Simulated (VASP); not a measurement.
Computed with PBE GGA, VASP's PBE PAW potentials (set 64) (plane waves; VASP).

A VASP calculation is set up with these files.

File POSCAR:
```
Ba
1.0
 -2.1010990257   2.1010990257   2.1010990257
  2.1010990257  -2.1010990257   2.1010990257
  2.1010990257   2.1010990257  -2.1010990257
Ba
1
direct
  0.0000000000   0.0000000000   0.0000000000
```

**KPOINTS**
```
Automatic mesh
0
Gamma
12 12 12
0 0 0
```

### INCAR
```
# general
SYSTEM  = Ba
PREC    = Accurate
ENCUT   = 500
LREAL   = .FALSE.   # projection in real space or not
LASPH   = .TRUE.

# electronic loop
EDIFF   = 1E-6   # SCF stop (eV)
NELM    = 100
ALGO    = Normal
LMAXMIX = 4   # l cut-off of mixed one-centre charges

# smearing
ISMEAR  = 1
SIGMA   = 0.1   # width (eV)

# functional
GGA     = PE   # PBE

# ions
IBRION  = 2   # conjugate gradients
NSW     = 40   # most ionic steps
ISIF    = 3   # ions, shape and volume
EDIFFG  = -0.02   # ionic stop
PSTRESS = 100   # kbar

# output
LWAVE   = .FALSE.
LCHARG  = .FALSE.
```

POTCAR, in this order: Ba_sv (PBE.64 set). Program: vasp_std.

What VASP printed:

OSZICAR:
```
       N       E                     dE             d eps       ncg     rms          rms(c)
DAV:   1     0.478055219745E+02    0.47806E+02   -0.47894E+03  1304   0.954E+02
DAV:   2    -0.133343444008E+00   -0.47939E+02   -0.47194E+02  1587   0.154E+02
DAV:   3    -0.136453007795E+01   -0.12312E+01   -0.12055E+01  1706   0.269E+01
DAV:   4    -0.138016453199E+01   -0.15634E-01   -0.15625E-01  1740   0.259E+00
DAV:   5    -0.138043360996E+01   -0.26908E-03   -0.26906E-03  1771   0.222E-01    0.425E+00
DAV:   6    -0.133783163333E+01    0.42602E-01   -0.45011E-02  1506   0.169E+00    0.235E+00
DAV:   7    -0.132143502447E+01    0.16397E-01   -0.53082E-02  1869   0.177E+00    0.185E-01
DAV:   8    -0.132143341231E+01    0.16122E-05   -0.11438E-03  1476   0.302E-01    0.277E-02
DAV:   9    -0.132142272647E+01    0.10686E-04   -0.40991E-05  1578   0.519E-02    0.981E-03
DAV:  10    -0.132142074747E+01    0.19790E-05   -0.25865E-06  1674   0.172E-02    0.967E-04
DAV:  11    -0.132142074594E+01    0.15353E-08   -0.57199E-08   751   0.259E-03
   1 F= 0.99431486E+00 E0= 0.99433628E+00  d E =0.994315E+00
```

**OUTCAR**
```
------------------------ aborting loop because EDIFF is reached ----------------------------------------
  FORCE on cell =-STRESS in cart. coord.  units (eV):
  Direction    XX          YY          ZZ          XY          YZ          ZX
  --------------------------------------------------------------------------------------
  Total        2.3231079      2.3231079      2.3231079      0.0000000      0.0000000      0.0000000
  in kB      100.3183553    100.3183553    100.3183553      0.0000000      0.0000000      0.0000000
  external PRESSURE =       0.3183553 kB  Pullay stress =     100.0000000 kB
  volume of cell :       37.10
      direct lattice vectors                 reciprocal lattice vectors
    -2.101099026  2.101099026  2.101099026     0.000000000  0.237970697  0.237970697
     2.101099026 -2.101099026  2.101099026     0.237970697  0.000000000  0.237970697
     2.101099026  2.101099026 -2.101099026     0.237970697  0.237970697  0.000000000
 POSITION                                       TOTAL-FORCE (eV/Angst)
 -----------------------------------------------------------------------------------
      0.00000      0.00000      0.00000         0.000000     -0.000000     -0.000000
 -----------------------------------------------------------------------------------
    total drift:                                0.000000      0.000000      0.000000
  FREE ENERGIE OF THE ION-ELECTRON SYSTEM (eV)
  ---------------------------------------------------
  free  energy   TOTEN  =        -1.3214207459 eV

  energy  without entropy=       -1.3213564854  energy(sigma->0) =       -1.32139933
  enthalpy is  TOTEN    =         0.9943148589 eV   P V=        2.3157356048

 reached required accuracy - stopping structural energy minimisation
```
(Selected blocks of OUTCAR.)

The crystal is elemental Ba, kept in the bcc structure by symmetry. It was relaxed first under an external pressure of 10 GPa, where real barium is hcp, so this is not the stable phase.
